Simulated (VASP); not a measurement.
Computed with PBE GGA, VASP's PBE PAW potentials (set 64) (plane waves; VASP).

The input files of a VASP run:

File POSCAR:
```
HgTe
1
   -0.0000000000     2.8806198444     2.8806198444
    2.8806198444     0.0000000000     2.8806198444
    2.8806198444     2.8806198444    -0.0000000000
Hg Te
1 1
Direct
  0.0000000000   0.0000000000   0.0000000000
  0.2500000000   0.2500000000   0.2500000000
```

File KPOINTS:
```
Automatic
0
Gamma
 8 8 8
0 0 0
```

INCAR:
```
ALGO=Normal
EDIFF=1E-6
EDIFFG=-0.02
ENCUT=500
GGA=PE
IBRION=2
ISIF=3
ISMEAR=0
LASPH=.TRUE.
LCHARG=.FALSE.
LMAXMIX=6
LREAL=.FALSE.
LWAVE=.FALSE.
NELM=100
NSW=40
PREC=Accurate
PSTRESS=450
SIGMA=0.05
SYSTEM=HgTe
```

POTCAR, in this order: Hg Te (PBE.64 set). Program: vasp_std.

Unless said otherwise, spin-orbit coupling is left out, though it shifts the bands of the heavy elements here.

Question: What does the run give for the energy per atom (σ→0), pressure, band gap (on the k-mesh)?

Answer: 
The energy per atom (σ→0) is -62.5 kJ/mol of atoms, without the pV term that the last line of OSZICAR includes. The band gap (on the k-mesh) is 0.20 eV and the pressure is 45.04 GPa.

OSZICAR:
```
...
DAV:   6    -0.132777837419E+01    0.29312E+00   -0.61962E-01   879   0.132E+01    0.119E+01
DAV:   7    -0.129859732808E+01    0.29181E-01   -0.22582E-01   849   0.438E+00    0.248E+00
DAV:   8    -0.129467700926E+01    0.39203E-02   -0.31567E-02   799   0.267E+00    0.110E+00
DAV:   9    -0.129454305664E+01    0.13395E-03   -0.22528E-03   849   0.423E-01    0.305E-01
DAV:  10    -0.129456407724E+01   -0.21021E-04   -0.14962E-04   879   0.118E-01    0.596E-02
DAV:  11    -0.129457175914E+01   -0.76819E-05   -0.24973E-05   839   0.526E-02    0.204E-02
DAV:  12    -0.129457167749E+01    0.81652E-07   -0.36027E-06   869   0.214E-02
   1 F= 0.12132762E+02 E0= 0.12132763E+02  d E =0.121328E+02
```

The compound is HgTe in the zinc blende structure, which is hypothetical at this pressure: real HgTe changes to denser phases at far lower pressures. It was relaxed first under an external pressure of 45 GPa.
